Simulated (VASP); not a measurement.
A convergence study with VASP on InAs (zinc blende): one setting is varied, all else stays as given below, so the limit is that of these other settings.

```
InAs
1.0
    0.00000     3.03000     3.03000
    3.03000     0.00000     3.03000
    3.03000     3.03000     0.00000
In As
1 1
Direct
  0.00000   0.00000   0.00000
  0.25000   0.25000   0.25000
```

Level of theory: PBE GGA, VASP's PBE PAW potentials (set 64) (plane waves; VASP). The tightest run used: 550 eV cut-off, 17×17×17 Γ-centred mesh, Gaussian smearing of 0.050 eV, potentials In_d As.

Question: The settings run are 1×1×1 mesh; 2×2×2 mesh; 3×3×3 mesh; 4×4×4 mesh; 5×5×5 mesh; 6×6×6 mesh; 7×7×7 mesh; 8×8×8 mesh; 9×9×9 mesh; 10×10×10 mesh; 11×11×11 mesh; 12×12×12 mesh; 13×13×13 mesh; 14×14×14 mesh; 15×15×15 mesh; 16×16×16 mesh; 17×17×17 mesh. From which on does the energy per atom stay within 0.002 eV/atom of the tightest run?

Answer: From 9×9×9 mesh on: it is off by 0.0010 there and by no more than 0.002 in any finer run, while 8×8×8 mesh is a borderline case, just over the tolerance (0.0020 after rounding).
```
setting        E (eV/atom)  pressure (GPa)  irreducible k-points  difference judged (eV/atom)
-------------  -----------  --------------  --------------------  ---------------------------
1×1×1 mesh          3.4221           67.88                     1                       7.2629
2×2×2 mesh         -2.8681           11.11                     3                       0.9727
3×3×3 mesh         -3.6123            5.38                     4                       0.2285
4×4×4 mesh         -3.7721            4.13                     8                       0.0687
5×5×5 mesh         -3.8166            3.76                    10                       0.0242
6×6×6 mesh         -3.8312            3.64                    16                       0.0096
7×7×7 mesh         -3.8366            3.59                    20                       0.0042
8×8×8 mesh         -3.8388            3.57                    29                       0.0020
9×9×9 mesh         -3.8398            3.56                    35                       0.0010
10×10×10 mesh      -3.8403            3.56                    47                       0.0005
11×11×11 mesh      -3.8405            3.56                    56                       0.0003
12×12×12 mesh      -3.8406            3.55                    72                       0.0002
13×13×13 mesh      -3.8407            3.55                    84                       0.0001
14×14×14 mesh      -3.8408            3.55                   104                       0.0001
15×15×15 mesh      -3.8408            3.55                   120                       0.0000
16×16×16 mesh      -3.8408            3.55                   145                       0.0000
17×17×17 mesh      -3.8408            3.55                   165                       0.0000
```

Left out are rungs that failed or repeat a setting and relaxations that didn't move; long series are thinned to 24 rows.

The compound is InAs in the zinc blende structure. The cell was not relaxed at this level.
